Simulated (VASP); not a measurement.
```xyz
4
Lattice="-1.9111 1.9111 4.2807 1.9111 -1.9111 4.2807 1.9111 1.9111 -4.2807" Properties=species:S:1:pos:R:3 pbc="T T T"
Ti    -0.1062     0.0044    -0.0069
Al     0.0273    -0.0080     4.3383
Al     0.0662     1.9319     2.0770
Al     1.9238    -0.0172     2.1529
```

All values below come from PBE GGA, VASP's PBE PAW potentials (set 64) (plane waves; VASP). Settings: 300 eV cut-off, 8×8×10 Γ-centred mesh, first-order Methfessel-Paxton smearing of 0.10 eV, potentials Ti_sv Al.

At this cut-off the stress carries a Pulay error, which pulls relaxed volumes low.

Which forces act on the atoms, in eV/Å?

```json
[
 {"atom": "Ti1", "Fx": "1.386", "Fy": "-0.095", "Fz": "-0.152"},
 {"atom": "Al2", "Fx": "-0.824", "Fy": "0.090", "Fz": "-0.361"},
 {"atom": "Al3", "Fx": "-0.605", "Fy": "-0.217", "Fz": "0.478"},
 {"atom": "Al4", "Fx": "0.042", "Fy": "0.222", "Fz": "0.034"}
]
```

Give the stress tensor in GPa (positive for a compressed cell).

```
 3.00  -0.05  -0.56
-0.05   2.87   0.05
-0.56   0.05   2.51
```
The pressure is its mean diagonal, 2.79 GPa.

The structure comes from a computed database's TiAl3 entry; how it stands against other phases isn't given here. The cell was not relaxed at this level, atoms are displaced from their ideal sites. The electron count is odd and the run is not spin-polarised, which forces a metal.
